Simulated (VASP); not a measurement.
Computed with r2SCAN meta-GGA with spin-orbit coupling, VASP's PBE PAW potentials (set 64) (plane waves; VASP 6.6.1).

Input for VASP

KPOINTS:
```
Automatic mesh
0
Gamma
10 10 10
0 0 0
```

KPOINTS_OPT:
```
k-points along high-symmetry lines
8
Line-mode
Reciprocal
  0.000000   0.000000   0.000000 ! GAMMA
  0.500000   0.000000   0.500000 ! X

  0.500000   0.000000   0.500000 ! X
  0.625000   0.250000   0.625000 ! U

  0.375000   0.375000   0.750000 ! K
  0.000000   0.000000   0.000000 ! GAMMA

  0.000000   0.000000   0.000000 ! GAMMA
  0.500000   0.500000   0.500000 ! L

  0.500000   0.500000   0.500000 ! L
  0.500000   0.250000   0.750000 ! W

  0.500000   0.250000   0.750000 ! W
  0.500000   0.000000   0.500000 ! X
```

### POSCAR
```
Pd
1
   -0.0000000000     2.8639298506     2.8639298506
    2.8639298506     0.0000000000     2.8639298506
    2.8639298506     2.8639298506     0.0000000000
Pd
2
Direct
  0.7500000000   0.7500000000   0.7500000000
  0.5000000000   0.5000000000   0.5000000000
```

**INCAR**
```
SYSTEM=Pd
PREC=Accurate; ENCUT=400; LREAL=F
LASPH=T
EDIFF=1E-6; NELM=100; ALGO=Normal
LMAXMIX=4; LMIXTAU=T
ISMEAR=0; SIGMA=0.05
METAGGA=R2SCAN; GGA_COMPAT=F
MAGMOM=0 0 0 0 0 0
LSORBIT=T
LWAVE=F; LCHARG=F
```

POTCAR, in this order: Pd (PBE.64 set). Program: vasp_ncl.

Output

### OSZICAR
```
       N       E                     dE             d eps       ncg     rms          rms(c)
DAV:   1     0.620767705181E+02    0.62077E+02   -0.86784E+03  2632   0.110E+03
DAV:   2    -0.470728180839E+02   -0.10915E+03   -0.10267E+03  2868   0.259E+02
DAV:   3    -0.499967834006E+02   -0.29240E+01   -0.28676E+01  2960   0.444E+01
DAV:   4    -0.500345624083E+02   -0.37779E-01   -0.37591E-01  3244   0.468E+00
DAV:   5    -0.500351904752E+02   -0.62807E-03   -0.62805E-03  2944   0.595E-01    0.886E+00
DAV:   6    -0.437196761119E+02    0.63155E+01   -0.88119E+00  2680   0.291E+01    0.702E+00
DAV:   7    -0.435796246887E+02    0.14005E+00   -0.60682E-01  2676   0.773E+00    0.345E+00
DAV:   8    -0.435499728368E+02    0.29652E-01   -0.52839E-01  2656   0.580E+00    0.148E+00
DAV:   9    -0.435144531670E+02    0.35520E-01   -0.80699E-02  2712   0.228E+00    0.732E-01
DAV:  10    -0.435472374207E+02   -0.32784E-01   -0.24077E-02  2644   0.149E+00    0.327E-01
DAV:  11    -0.435586950852E+02   -0.11458E-01   -0.19590E-02  2708   0.119E+00    0.100E-01
DAV:  12    -0.435588687946E+02   -0.17371E-03   -0.39072E-04  2736   0.159E-01    0.830E-02
DAV:  13    -0.435588657314E+02    0.30631E-05   -0.27268E-04  2684   0.142E-01    0.249E-02
DAV:  14    -0.435588575927E+02    0.81387E-05   -0.10510E-04  2720   0.903E-02    0.873E-03
DAV:  15    -0.435588579682E+02   -0.37552E-06   -0.40942E-06  2748   0.157E-02
   1 F= -.43558858E+02 E0= -.43553750E+02  d E =-.102168E-01  mag=     0.0000    -0.0000    -0.0000
       N       E                     dE             ncg
       N       E                     dE             ncg
```

### OUTCAR
```
------------------------ aborting loop because EDIFF is reached ----------------------------------------
  FORCE on cell =-STRESS in cart. coord.  units (eV):
  Direction    XX          YY          ZZ          XY          YZ          ZX
  --------------------------------------------------------------------------------------
  Total       -0.0449475     -0.0449475     -0.0449475     -0.0000000     -0.0000000      0.0000000
  in kB       -1.5328478     -1.5328478     -1.5328478     -0.0000000     -0.0000000      0.0000000
  external PRESSURE =      -1.5328478 kB  Pullay stress =       0.0000000 kB
  volume of cell :       46.98
      direct lattice vectors                 reciprocal lattice vectors
     0.000000000  2.863929851  2.863929851    -0.174585282  0.174585282  0.174585282
     2.863929851  0.000000000  2.863929851     0.174585282 -0.174585282  0.174585282
     2.863929851  2.863929851  0.000000000     0.174585282  0.174585282 -0.174585282
 POSITION                                       TOTAL-FORCE (eV/Angst)
 -----------------------------------------------------------------------------------
      4.29589      4.29589      4.29589         0.000000     -0.000000      0.000000
      2.86393      2.86393      2.86393        -0.000000      0.000000     -0.000000
 -----------------------------------------------------------------------------------
    total drift:                                0.000000      0.000000      0.000000
  FREE ENERGIE OF THE ION-ELECTRON SYSTEM (eV)
  ---------------------------------------------------
  free  energy   TOTEN  =       -43.5588579682 eV

  energy  without entropy=      -43.5486411628  energy(sigma->0) =      -43.55374957

 Ion:    1  E_soc:     -0.0775244

 Ion:    2  E_soc:     -0.0775244
```
(Selected blocks of OUTCAR.)

The structure was generated: Pd was put into the diamond type (Fd-3m), which need not be its known phase. It was relaxed first, which changed the volume by +24 %. The run started from zero moments and stayed non-magnetic; no magnetic start was tried here, so a magnetic state could lie lower at this level.
